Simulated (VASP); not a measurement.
A convergence study with VASP on MgB₂ (AlB2 type): a few settings are varied, all else stays as given below, so the limit is that of these other settings. The cell's lengths are 1 % over those of the tabulated start and one atom is moved, so it is off equilibrium.

```yaml
crystal:
  lattice:
    - [1.56045, -2.70278, 0.00000]
    - [1.56045, 2.70278, 0.00000]
    - [0.00000, 0.00000, 3.55520]
  atoms:
    - { symbol: Mg, position: [0.00000, 0.00000, 0.00000] }
    - { symbol: B, position: [0.33333, 0.66667, 0.50000] }
    - { symbol: B, position: [0.68608, 0.35275, 0.50000] }
```

These are PBE GGA, VASP's PBE PAW potentials (set 64) (plane waves; VASP) values and carry that method's errors. The last row used: 700 eV cut-off, 10×10×8 Γ-centred mesh, first-order Methfessel-Paxton smearing of 0.10 eV, potentials Mg B.

```json
[
 {"setting": "ALGO = Normal, EDIFF = 1E-2", "E (eV/atom)": "-5.0988", "pressure (GPa)": "-4.53", "largest force (eV/Å)": "0.369", "electronic steps": "8"},
 {"setting": "ALGO = Normal, EDIFF = 1E-3", "E (eV/atom)": "-5.0978", "pressure (GPa)": "-5.68", "largest force (eV/Å)": "0.352", "electronic steps": "10"},
 {"setting": "ALGO = Normal, EDIFF = 1E-4", "E (eV/atom)": "-5.0978", "pressure (GPa)": "-5.69", "largest force (eV/Å)": "0.352", "electronic steps": "10"},
 {"setting": "ALGO = Normal, EDIFF = 1E-5", "E (eV/atom)": "-5.0978", "pressure (GPa)": "-5.57", "largest force (eV/Å)": "0.355", "electronic steps": "12"},
 {"setting": "ALGO = Normal, EDIFF = 1E-6", "E (eV/atom)": "-5.0978", "pressure (GPa)": "-5.57", "largest force (eV/Å)": "0.355", "electronic steps": "12"},
 {"setting": "ALGO = Normal, EDIFF = 1E-7", "E (eV/atom)": "-5.0978", "pressure (GPa)": "-5.57", "largest force (eV/Å)": "0.355", "electronic steps": "13"},
 {"setting": "ALGO = Normal, EDIFF = 1E-8", "E (eV/atom)": "-5.0978", "pressure (GPa)": "-5.57", "largest force (eV/Å)": "0.355", "electronic steps": "14"},
 {"setting": "ALGO = Normal, EDIFF = 1E-9", "E (eV/atom)": "-5.0978", "pressure (GPa)": "-5.57", "largest force (eV/Å)": "0.355", "electronic steps": "15"},
 {"setting": "ALGO = Fast, EDIFF = 1E-2", "E (eV/atom)": "-5.1008", "pressure (GPa)": "-3.64", "largest force (eV/Å)": "0.358", "electronic steps": "8"},
 {"setting": "ALGO = Fast, EDIFF = 1E-3", "E (eV/atom)": "-5.0979", "pressure (GPa)": "-5.99", "largest force (eV/Å)": "0.351", "electronic steps": "10"},
 {"setting": "ALGO = Fast, EDIFF = 1E-4", "E (eV/atom)": "-5.0978", "pressure (GPa)": "-5.59", "largest force (eV/Å)": "0.354", "electronic steps": "12"},
 {"setting": "ALGO = Fast, EDIFF = 1E-5", "E (eV/atom)": "-5.0978", "pressure (GPa)": "-5.59", "largest force (eV/Å)": "0.354", "electronic steps": "12"},
 {"setting": "ALGO = Fast, EDIFF = 1E-6", "E (eV/atom)": "-5.0978", "pressure (GPa)": "-5.57", "largest force (eV/Å)": "0.355", "electronic steps": "13"},
 {"setting": "ALGO = Fast, EDIFF = 1E-7", "E (eV/atom)": "-5.0978", "pressure (GPa)": "-5.57", "largest force (eV/Å)": "0.355", "electronic steps": "15"},
 {"setting": "ALGO = Fast, EDIFF = 1E-8", "E (eV/atom)": "-5.0978", "pressure (GPa)": "-5.57", "largest force (eV/Å)": "0.355", "electronic steps": "16"},
 {"setting": "ALGO = Fast, EDIFF = 1E-9", "E (eV/atom)": "-5.0978", "pressure (GPa)": "-5.57", "largest force (eV/Å)": "0.355", "electronic steps": "20"},
 {"setting": "ALGO = All, EDIFF = 1E-2", "E (eV/atom)": "-5.0978", "pressure (GPa)": "-5.57", "largest force (eV/Å)": "0.354", "electronic steps": "10"},
 {"setting": "ALGO = All, EDIFF = 1E-3", "E (eV/atom)": "-5.0978", "pressure (GPa)": "-5.57", "largest force (eV/Å)": "0.354", "electronic steps": "10"},
 {"setting": "ALGO = All, EDIFF = 1E-4", "E (eV/atom)": "-5.0978", "pressure (GPa)": "-5.57", "largest force (eV/Å)": "0.355", "electronic steps": "11"},
 {"setting": "ALGO = All, EDIFF = 1E-5", "E (eV/atom)": "-5.0978", "pressure (GPa)": "-5.57", "largest force (eV/Å)": "0.355", "electronic steps": "12"},
 {"setting": "ALGO = All, EDIFF = 1E-6", "E (eV/atom)": "-5.0978", "pressure (GPa)": "-5.57", "largest force (eV/Å)": "0.355", "electronic steps": "13"},
 {"setting": "ALGO = All, EDIFF = 1E-7", "E (eV/atom)": "-5.0978", "pressure (GPa)": "-5.57", "largest force (eV/Å)": "0.355", "electronic steps": "14"},
 {"setting": "ALGO = All, EDIFF = 1E-8", "E (eV/atom)": "-5.0978", "pressure (GPa)": "-5.57", "largest force (eV/Å)": "0.355", "electronic steps": "15"},
 {"setting": "ALGO = All, EDIFF = 1E-9", "E (eV/atom)": "-5.0978", "pressure (GPa)": "-5.57", "largest force (eV/Å)": "0.355", "electronic steps": "16"}
]
```

Left out are rungs that failed or repeat a setting and relaxations that didn't move; long series are thinned to 24 rows.

The compound is MgB2 in the AlB2 type structure. The cell was not relaxed at this level, it is distorted from the ideal structure.
